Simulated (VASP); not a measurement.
Level of theory: PBEsol GGA, VASP's PBE PAW potentials (set 64) (plane waves; VASP).

The input files of a VASP run:

File POSCAR:
```
V3Si
1
    4.6422212434    -0.0000000000     0.0000000000
    0.0000000000     4.6422212434     0.0000000000
   -0.0000000000     0.0000000000     4.6422212434
V Si
6 2
Direct
  0.2500000000   0.0000000000   0.5000000000
  0.5000000000   0.2500000000   0.0000000000
  0.5000000000   0.7500000000   0.0000000000
  0.7500000000   0.0000000000   0.5000000000
  0.0000000000   0.5000000000   0.7500000000
  0.0000000000   0.5000000000   0.2500000000
  0.5000000000   0.5000000000   0.5000000000
  0.0000000000   0.0000000000   0.0000000000
```

File KPOINTS:
```
k-points along high-symmetry lines
15
Line-mode
Reciprocal
  0.000000   0.000000   0.000000 ! GAMMA
  0.000000   0.500000   0.000000 ! X

  0.000000   0.500000   0.000000 ! X
  0.500000   0.500000   0.000000 ! M

  0.500000   0.500000   0.000000 ! M
  0.000000   0.000000   0.000000 ! GAMMA

  0.000000   0.000000   0.000000 ! GAMMA
  0.500000   0.500000   0.500000 ! R

  0.500000   0.500000   0.500000 ! R
  0.000000   0.500000   0.000000 ! X

  0.500000   0.500000   0.500000 ! R
  0.500000   0.500000   0.000000 ! M
```

**INCAR**
```
SYSTEM = V3Si
PREC = Accurate; ENCUT = 400; LREAL = F
LASPH = T; ICHARG = 11
EDIFF = 1E-7; NELM = 100; ALGO = Normal
LMAXMIX = 4
ISMEAR = 0; SIGMA = 0.05
GGA = PS
LWAVE = F; LCHARG = F; LORBIT = 11
```

POTCAR, in this order: V_sv Si (PBE.64 set). Program: vasp_std. Read from the step before: CHGCAR.

Output of the run:

### OUTCAR
```
 ion  position               nearest neighbor table
   1  0.250  0.000  0.500-   4 2.32   4 2.32   8 2.60   8 2.60   7 2.60   7 2.60   2 2.84   2 2.84
                             3 2.84   5 2.84   5 2.84   6 2.84   6 2.84   3 2.84
   2  0.500  0.250  0.000-   3 2.32   3 2.32   8 2.60   7 2.60   7 2.60   8 2.60   4 2.84   1 2.84
                             4 2.84   5 2.84   6 2.84   5 2.84   6 2.84   1 2.84
   3  0.500  0.750  0.000-   2 2.32   2 2.32   8 2.60   7 2.60   7 2.60   8 2.60   4 2.84   1 2.84
                             4 2.84   5 2.84   6 2.84   5 2.84   6 2.84   1 2.84
   4  0.750  0.000  0.500-   1 2.32   1 2.32   8 2.60   8 2.60   7 2.60   7 2.60   3 2.84   2 2.84
                             3 2.84   5 2.84   5 2.84   6 2.84   6 2.84   2 2.84
   5  0.000  0.500  0.750-   6 2.32   6 2.32   8 2.60   7 2.60   8 2.60   7 2.60   3 2.84   4 2.84
                             1 2.84   4 2.84   1 2.84   2 2.84   3 2.84   2 2.84
   6  0.000  0.500  0.250-   5 2.32   5 2.32   8 2.60   7 2.60   8 2.60   7 2.60   3 2.84   4 2.84
                             1 2.84   4 2.84   1 2.84   2 2.84   3 2.84   2 2.84
   7  0.500  0.500  0.500-   1 2.60   2 2.60   3 2.60   4 2.60   5 2.60   6 2.60   2 2.60   3 2.60
                             1 2.60   4 2.60   5 2.60   6 2.60
   8  0.000  0.000  0.000-   1 2.60   2 2.60   3 2.60   4 2.60   5 2.60   6 2.60   1 2.60   4 2.60
                             5 2.60   6 2.60   2 2.60   3 2.60
  LATTYP: Found a simple cubic cell.
 ALAT       =     4.6422212434
 Subroutine PRICEL returns:
 Original cell was already a primitive cell.
 Subroutine GETGRP returns: Found 48 space group operations
The static configuration has the point symmetry T_h .
 The point group associated with its full space group is O_h .
The dynamic configuration has the point symmetry T_h .
 Subroutine INISYM returns: Found 48 space group operations
   k-points           NKPTS =     90   k-points in BZ     NKDIM =     90   number of bands    NBANDS=     51
   number of dos      NEDOS =    301   number of ions     NIONS =      8
   total plane-waves  NPLWV =  27000
   dimension x,y,z NGX =    30 NGY =   30 NGZ =   30
   dimension x,y,z NGXF=    60 NGYF=   60 NGZF=   60
   ions per type =               6   2
   PREC   = accura    normal or accurate (medium, high low for compatibility)
   ISTART =      0    job   : 0-new  1-cont  2-samecut
   ICHARG =     11    charge: 1-file 2-atom 10-const
   ISPIN  =      1    spin polarized calculation?
   LNONCOLLINEAR =      F non collinear calculations
   LSORBIT =      F    spin-orbit coupling
   INIWAV =      1    electr: 0-lowe 1-rand  2-diag
   ENCUT  =  400.0 eV  29.40 Ry    5.42 a.u.   7.57  7.57  7.57*2*pi/ulx,y,z
...
```

File OSZICAR:
```
       N       E                     dE             d eps       ncg     rms          rms(c)
DAV:   1     0.116802758250E+04    0.11680E+04   -0.45862E+04  9460   0.161E+03
DAV:   2     0.380961780091E+00   -0.11676E+04   -0.11483E+04  9215   0.587E+02
DAV:   3    -0.708513859172E+02   -0.71232E+02   -0.68917E+02 12153   0.147E+02
DAV:   4    -0.732067974009E+02   -0.23554E+01   -0.22927E+01 11405   0.244E+01
DAV:   5    -0.732659725787E+02   -0.59175E-01   -0.58646E-01 11443   0.376E+00
DAV:   6    -0.732679590154E+02   -0.19864E-02   -0.19812E-02 12287   0.634E-01
DAV:   7    -0.732680106087E+02   -0.51593E-04   -0.51547E-04 11539   0.829E-02
DAV:   8    -0.732680130431E+02   -0.24344E-05   -0.24315E-05 12177   0.156E-02
DAV:   9    -0.732680131634E+02   -0.12024E-06   -0.11977E-06  8510   0.267E-03
DAV:  10    -0.732680131696E+02   -0.62118E-08   -0.75730E-08  7715   0.873E-04
   1 F= -.73268013E+02 E0= -.73255538E+02  d E =-.249510E-01
```

### OUTCAR
```
 val. band max:       10.7163978429   @ k =   0.1071   0.1071   0.0000

 cond. band min:      10.7191807366   @ k =   0.5000   0.5000   0.4286



 k-point     1 :       0.0000    0.0000    0.0000
  band No.  band energies     occupation
      1     -52.8112      2.00000
      2     -52.7189      2.00000
      3     -52.7189      2.00000
      4     -52.4700      2.00000
      5     -52.4700      2.00000
      6     -52.4700      2.00000
      7     -27.5274      2.00000
      8     -27.5274      2.00000
      9     -27.3871      2.00000
     10     -26.8532      2.00000
     11     -26.8532      2.00000
     12     -26.8532      2.00000
     13     -26.5195      2.00000
     14     -26.5195      2.00000
     15     -26.5195      2.00000
     16     -26.5018      2.00000
     17     -26.5018      2.00000
     18     -26.5018      2.00000
     19     -26.4168      2.00000
     20     -26.4168      2.00000
     21     -26.4168      2.00000
     22     -25.9323      2.00000
     23     -25.9323      2.00000
     24     -25.9323      2.00000
     25       0.6105      2.00000
     26       2.9443      2.00000
     27       6.9735      2.00000
     28       6.9735      2.00000
     29       6.9735      2.00000
     30       7.4672      2.00000
     31       7.4672      2.00000
     32       7.4672      2.00000
     33       8.0235      2.00000
     34       8.0235      2.00000
     35       8.7109      2.00000
     36       8.7109      2.00000
     37       8.7109      2.00000
     38       8.8152      2.00000
     39       9.6997      2.00000
     40      10.0505      2.00000
     41      10.0505      2.00000
     42      10.0505      2.00000
     43      10.6652      1.85825
     44      10.6652      1.85825
     45      12.7812      0.00000
     46      12.7812      0.00000
     47      12.7812      0.00000
     48      13.5027      0.00000
     49      13.5106      0.00000
     50      13.6595      0.00000
     51      13.6769      0.00000

...
```

The density is held fixed in this step, so its total energy and stress have no physical meaning.

The compound is V3Si in the A15 structure. It was relaxed first. The run is not spin-polarised, so no magnetic state was tried.
